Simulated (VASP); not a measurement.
Data:

```xyz
6
Lattice="1.5529 -2.6896 0.0000 1.5529 2.6896 0.0000 0.0000 0.0000 16.0198" Properties=species:S:1:pos:R:3 pbc="T T T"
Mo     1.5529     0.8966     4.0050
Mo     1.5529    -0.8966    12.0149
S      1.5529     0.8966    13.5548
S      1.5529    -0.8966     5.5449
S      1.5529    -0.8966     2.4650
S      1.5529     0.8966    10.4749
```

Level of theory: AM05 GGA, VASP's PBE PAW potentials (set 64) (plane waves; VASP 6.6.1). Settings: 520 eV cut-off, 8×8×2 Γ-centred mesh, Gaussian smearing of 0.050 eV, potentials Mo_sv S.

Without a dispersion term in the relaxation, distances and binding between the weakly bound layers, chains or molecules are unreliable, and so is what depends on them.

Question: The ions and cell shape at fixed volume are relaxed. Give the cell that the relaxation ends in.

Answer: 
```xyz
6
Lattice="1.5686 -2.7169 0.0000 1.5686 2.7169 0.0000 0.0000 0.0000 15.6999" Properties=species:S:1:pos:R:3 pbc="T T T"
Mo     1.5686     0.9056     3.9250
Mo     1.5686    -0.9056    11.7749
S      1.5686     0.9056    13.3305
S      1.5686    -0.9056     5.4805
S      1.5686    -0.9056     2.3694
S      1.5686     0.9056    10.2194
```
Space group P6_3/mmc (194), at a tolerance of 0.03 Å.

Question: How much energy does the relaxation gain?

Answer: The energy (σ→0) changes by -7.9 meV/atom, in 8 ionic steps.

The compound is MoS2 in the 2H layered structure. This cell is one point of a volume scan, at 0.97 of the reference volume. Symmetry was kept, so distortions that lower it aren't found.
